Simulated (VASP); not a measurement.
These are r2SCAN meta-GGA, VASP's PBE PAW potentials (set 64) (plane waves; VASP) values and carry that method's errors.

A VASP calculation is set up with these files.

### INCAR
```
ALGO = Normal
EDIFF = 1E-7
ENCUT = 400
ISIF = 2
ISMEAR = -5
ISPIN = 2
LASPH = T
LCHARG = F
LEFG = T
LMAXMIX = 4
LMIXTAU = T
LORBIT = 11
LREAL = F
LWAVE = F
METAGGA = R2SCAN
NEDOS = 601
NELM = 100
PREC = Accurate
SYSTEM = MnGe
```

### KPOINTS
```
Automatic
0
Gamma
 7 7 7
```

KPOINTS_OPT:
```
k-points along high-symmetry lines
8
Line-mode
Reciprocal
  0.000000   0.000000   0.000000 ! GAMMA
  0.000000   0.500000   0.000000 ! X

  0.000000   0.500000   0.000000 ! X
  0.500000   0.500000   0.000000 ! M

  0.500000   0.500000   0.000000 ! M
  0.000000   0.000000   0.000000 ! GAMMA

  0.000000   0.000000   0.000000 ! GAMMA
  0.500000   0.500000   0.500000 ! R

  0.500000   0.500000   0.500000 ! R
  0.000000   0.500000   0.000000 ! X

  0.500000   0.500000   0.500000 ! R
  0.500000   0.500000   0.000000 ! M

  0.500000   0.500000   0.000000 ! M
  0.500000   0.000000   0.000000 ! X_1
```

POSCAR:
```
MnGe
1
    4.7926385478    -0.0000000000    -0.0000000000
   -0.0000000000     4.7926385478     0.0000000000
    0.0000000000    -0.0000000000     4.7926385478
Mn Ge
4 4
Direct
  0.6382716805   0.1382716805   0.3617283195
  0.8617283195   0.8617283195   0.8617283195
  0.1382716805   0.3617283195   0.6382716805
  0.3617283195   0.6382716805   0.1382716805
  0.3422570149   0.8422570149   0.6577429851
  0.1577429851   0.1577429851   0.1577429851
  0.8422570149   0.6577429851   0.3422570149
  0.6577429851   0.3422570149   0.8422570149
```

POTCAR, in this order: Mn_pv Ge_d (PBE.64 set). Program: vasp_std. The INCAR's line for the spin-polarised start is left out here.

What VASP printed:

### OSZICAR
```
       N       E                     dE             d eps       ncg     rms          rms(c)
DAV:   1     0.126481655649E+04    0.12648E+04   -0.44160E+04  8354   0.365E+03
DAV:   2     0.118052995200E+03   -0.11468E+04   -0.11011E+04  6624   0.954E+02
DAV:   3    -0.117525279384E+03   -0.23558E+03   -0.22385E+03  6654   0.263E+02
DAV:   4    -0.134475479710E+03   -0.16950E+02   -0.16635E+02  7671   0.768E+01
DAV:   5    -0.134967741891E+03   -0.49226E+00   -0.49109E+00  7316   0.154E+01    0.295E+01
DAV:   6    -0.124832786944E+03    0.10135E+02   -0.92293E+01  6828   0.616E+01    0.321E+01
DAV:   7    -0.114821603335E+03    0.10011E+02   -0.25863E+01  6839   0.359E+01    0.675E+00
DAV:   8    -0.114994568901E+03   -0.17297E+00   -0.24554E+00  7473   0.608E+00    0.404E+00
DAV:   9    -0.115197511899E+03   -0.20294E+00   -0.41977E-01  7364   0.353E+00    0.228E+00
DAV:  10    -0.115245253489E+03   -0.47742E-01   -0.89413E-02  7218   0.148E+00    0.144E+00
DAV:  11    -0.115231997725E+03    0.13256E-01   -0.36586E-02  6812   0.931E-01    0.351E-01
DAV:  12    -0.115256837493E+03   -0.24840E-01   -0.23633E-02  6774   0.664E-01    0.129E-01
DAV:  13    -0.115257194670E+03   -0.35718E-03   -0.15475E-03  7361   0.180E-01    0.917E-02
DAV:  14    -0.115256829216E+03    0.36545E-03   -0.41139E-04  7162   0.881E-02    0.363E-02
DAV:  15    -0.115256832351E+03   -0.31354E-05   -0.52453E-05  7032   0.368E-02    0.137E-02
DAV:  16    -0.115256843140E+03   -0.10789E-04   -0.14558E-05  6895   0.180E-02    0.630E-03
DAV:  17    -0.115256814912E+03    0.28228E-04   -0.23051E-06  6240   0.903E-03    0.268E-03
DAV:  18    -0.115256821520E+03   -0.66074E-05   -0.35217E-07  5571   0.329E-03    0.143E-03
DAV:  19    -0.115256822330E+03   -0.80985E-06   -0.10149E-07  4114   0.198E-03    0.561E-04
DAV:  20    -0.115256822205E+03    0.12426E-06   -0.12673E-08  3562   0.741E-04    0.338E-04
DAV:  21    -0.115256823793E+03   -0.15876E-05   -0.52047E-09  3487   0.490E-04    0.101E-04
DAV:  22    -0.115256823751E+03    0.41939E-07   -0.17991E-09  3427   0.253E-04
   1 F= -.11525682E+03 E0= -.11525682E+03  d E =0.000000E+00  mag=    10.1399
       N       E                     dE             ncg
       N       E                     dE             ncg
       N       E                     dE             ncg
```

**OUTCAR**
```
------------------------ aborting loop because EDIFF is reached ----------------------------------------
  FORCE on cell =-STRESS in cart. coord.  units (eV):
  Direction    XX          YY          ZZ          XY          YZ          ZX
  --------------------------------------------------------------------------------------
  Total       -0.0312651     -0.0312651     -0.0312651     -0.0000000     -0.0000000     -0.0000000
  in kB       -0.4550367     -0.4550367     -0.4550367     -0.0000000     -0.0000000     -0.0000000
  external PRESSURE =      -0.4550367 kB  Pullay stress =       0.0000000 kB
  volume of cell :      110.08
      direct lattice vectors                 reciprocal lattice vectors
     4.792638548  0.000000000  0.000000000     0.208653332  0.000000000  0.000000000
     0.000000000  4.792638548  0.000000000     0.000000000  0.208653332  0.000000000
     0.000000000  0.000000000  4.792638548     0.000000000  0.000000000  0.208653332
 POSITION                                       TOTAL-FORCE (eV/Angst)
 -----------------------------------------------------------------------------------
      3.05901      0.66269      1.73363         0.002112      0.002112     -0.002112
      4.12995      4.12995      4.12995        -0.002112     -0.002112     -0.002112
      0.66269      1.73363      3.05901         0.002112     -0.002112      0.002112
      1.73363      3.05901      0.66269        -0.002112      0.002112      0.002112
      1.64031      4.03663      3.15232         0.003356      0.003356     -0.003356
      0.75601      0.75601      0.75601        -0.003356     -0.003356     -0.003356
      4.03663      3.15232      1.64031         0.003356     -0.003356      0.003356
      3.15232      1.64031      4.03663        -0.003356      0.003356      0.003356
 -----------------------------------------------------------------------------------
    total drift:                               -0.000000      0.000002     -0.000000
  FREE ENERGIE OF THE ION-ELECTRON SYSTEM (eV)
  ---------------------------------------------------
  free  energy   TOTEN  =      -115.2568237509 eV

  energy  without entropy=     -115.2568237509  energy(sigma->0) =     -115.25682375

 total charge

# of ion       s       p       d       tot
------------------------------------------
    1        0.303   6.290   5.136  11.728
    2        0.303   6.290   5.136  11.728
    3        0.303   6.290   5.136  11.728
    4        0.303   6.290   5.136  11.728
    5        1.118   1.264  10.084  12.466
    6        1.118   1.264  10.084  12.466
    7        1.118   1.264  10.084  12.466
    8        1.118   1.264  10.084  12.466
--------------------------------------------------
tot          5.684  30.216  60.879  96.778

 magnetization (x)

# of ion       s       p       d       tot
------------------------------------------
    1        0.001  -0.004   2.859   2.856
    2        0.001  -0.004   2.859   2.856
    3        0.001  -0.004   2.859   2.856
    4        0.001  -0.004   2.859   2.856
    5       -0.029  -0.191  -0.004  -0.224
    6       -0.029  -0.191  -0.004  -0.224
    7       -0.029  -0.191  -0.004  -0.224
    8       -0.029  -0.191  -0.004  -0.224
--------------------------------------------------
tot         -0.111  -0.781  11.421  10.528
```
(Selected blocks of OUTCAR.)

The run starts from parallel Mn moments and stays in this collinear ferromagnetic order, with small opposite moments on Ge. Real MnGe in this structure is a helimagnet at low temperature, and the spiral isn't modelled here. For a metal the tetrahedron method with Blöchl corrections gives inexact stress and forces.

The structure comes from a computed database's MnGe entry (P2_13); how it stands against other phases isn't given here. It was relaxed first.
